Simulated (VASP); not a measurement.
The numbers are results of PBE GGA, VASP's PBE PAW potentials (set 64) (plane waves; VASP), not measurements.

The input files of a VASP run:

**INCAR**
```
! general
SYSTEM  = ZnF2(110) slab
PREC    = Normal
ENCUT   = 450
LREAL   = Auto
LASPH   = .True.

! electronic loop
EDIFF   = 1E-6
NELM    = 100
NELMIN  = 4
ALGO    = Normal
LMAXMIX = 4

! smearing
ISMEAR  = 0
SIGMA   = 0.05

! functional
GGA     = PE

! output
LWAVE   = .False.
LCHARG  = .False.
LORBIT  = 11
LVHAR   = .True.

! other
LDIPOL  = .True.
IDIPOL  = 3
DIPOL   = 0.5 0.5 0.5
```

POSCAR:
```
ZnF2(110) slab
1.0
  3.1862536171   0.0000000000   0.0000000000
  0.0000000000   6.7945878252   0.0000000000
  0.0000000000   0.0000000000  25.5253889960
F Zn
12 6
Cart
  0.0000000000   3.3972939126   8.0961997115
  0.0000000000   0.0000000000  11.4315009558
  1.5931268086   5.5470931968   9.1992205354
  1.5931268086   1.2474946284   9.1992205354
  0.0000000000   3.3972939126  10.7107695589
  0.0000000000   3.3972939126  14.8146194371
  1.5931268086   2.0370628274  12.7626944980
  1.5931268086   4.7575249978  12.7626944980
  0.0000000000   0.0000000000  14.0938880402
  1.5931268086   5.5470931968  16.3261684606
  1.5931268086   1.2474946284  16.3261684606
  0.0000000000   3.3972939126  17.4291892845
  0.0000000000   0.0000000000   9.4223834417
  1.5931268086   3.3972939126   9.2419715928
  0.0000000000   3.3972939126  12.7626944980
  1.5931268086   0.0000000000  12.7626944980
  0.0000000000   0.0000000000  16.1030055543
  1.5931268086   3.3972939126  16.2834174032
```

### KPOINTS
```
Automatic mesh
0
Gamma
6 3 1
0 0 0
```

POTCAR, in this order: F Zn (PBE.64 set). Program: vasp_std. Read from the step before: WAVECAR.

The run wrote:

**OSZICAR**
```
       N       E                     dE             d eps       ncg     rms          rms(c)
DAV:   1    -0.686816017172E+02   -0.68682E+02   -0.22161E-05  2176   0.149E-01    0.840E-03
DAV:   2    -0.686816009637E+02    0.75344E-06   -0.81421E-06  1835   0.570E-02    0.216E-03
DAV:   3    -0.686816007609E+02    0.20286E-06   -0.12370E-06  1003   0.138E-02    0.129E-03
DAV:   4    -0.686816005801E+02    0.18081E-06   -0.73097E-07   984   0.702E-03
   1 F= -.68681601E+02 E0= -.68681601E+02  d E =-.111556E-11
```

**OUTCAR**
```
------------------------ aborting loop because EDIFF is reached ----------------------------------------
  FORCE on cell =-STRESS in cart. coord.  units (eV):
  Direction    XX          YY          ZZ          XY          YZ          ZX
  --------------------------------------------------------------------------------------
  Total       -6.7801195     -2.7001220     -3.8841396      0.0000000      0.0000000      0.0000000
  in kB      -19.6576728     -7.8284927    -11.2613274      0.0000000      0.0000000      0.0000000
  external PRESSURE =     -12.9158310 kB  Pullay stress =       0.0000000 kB
  volume of cell :      552.61
      direct lattice vectors                 reciprocal lattice vectors
     3.186253617  0.000000000  0.000000000     0.313848212  0.000000000  0.000000000
     0.000000000  6.794587825  0.000000000     0.000000000  0.147175962  0.000000000
     0.000000000  0.000000000 25.525388996     0.000000000  0.000000000  0.039176680
 POSITION                                       TOTAL-FORCE (eV/Angst)
 -----------------------------------------------------------------------------------
      0.00000      3.39729      8.09620        -0.000000      0.000000     -0.016507
      0.00000      0.00000     11.43150        -0.000000      0.000000      0.017849
      1.59313      5.54709      9.19922        -0.000000      0.001750     -0.008549
      1.59313      1.24749      9.19922        -0.000000     -0.001750     -0.008549
      0.00000      3.39729     10.71077        -0.000000      0.000000     -0.021022
      0.00000      3.39729     14.81462        -0.000000      0.000000      0.021022
      1.59313      2.03706     12.76269        -0.000000      0.026392     -0.000000
      1.59313      4.75752     12.76269        -0.000000     -0.026392      0.000000
      0.00000      0.00000     14.09389        -0.000000      0.000000     -0.017849
      1.59313      5.54709     16.32617        -0.000000      0.001750      0.008549
      1.59313      1.24749     16.32617        -0.000000     -0.001750      0.008549
      0.00000      3.39729     17.42919         0.000000      0.000000      0.016507
      0.00000      0.00000      9.42238        -0.000000      0.000000      0.011488
      1.59313      3.39729      9.24197        -0.000000      0.000000     -0.024864
      0.00000      3.39729     12.76269        -0.000000      0.000000      0.000000
      1.59313      0.00000     12.76269        -0.000000      0.000000      0.000000
      0.00000      0.00000     16.10301        -0.000000      0.000000     -0.011488
      1.59313      3.39729     16.28342        -0.000000      0.000000      0.024864
 -----------------------------------------------------------------------------------
    total drift:                                0.000000      0.000000      0.000000
  FREE ENERGIE OF THE ION-ELECTRON SYSTEM (eV)
  ---------------------------------------------------
  free  energy   TOTEN  =       -68.6816005801 eV

  energy  without entropy=      -68.6816005801  energy(sigma->0) =      -68.68160058

 total charge

# of ion       s       p       d       tot
------------------------------------------
    1        1.750   4.344   0.000   6.094
    2        1.749   4.362   0.000   6.111
    3        1.750   4.348   0.000   6.098
    4        1.750   4.348   0.000   6.098
    5        1.749   4.341   0.000   6.090
    6        1.749   4.341   0.000   6.090
    7        1.749   4.355   0.000   6.104
    8        1.749   4.355   0.000   6.104
    9        1.749   4.362   0.000   6.111
   10        1.750   4.348   0.000   6.098
   11        1.750   4.348   0.000   6.098
   12        1.750   4.344   0.000   6.094
   13        0.335   0.326   9.913  10.574
   14        0.333   0.324   9.918  10.576
   15        0.319   0.315   9.921  10.555
   16        0.323   0.328   9.930  10.582
   17        0.335   0.326   9.913  10.574
   18        0.333   0.324   9.918  10.576
--------------------------------------------------
tot         22.971  54.140  59.513 136.625
```
(Selected blocks of OUTCAR.)

At this cut-off the stress carries a Pulay error, which pulls relaxed volumes low.

The cell is a thin slab with vacuum, built from ZnF2 (rutile): (110) face.
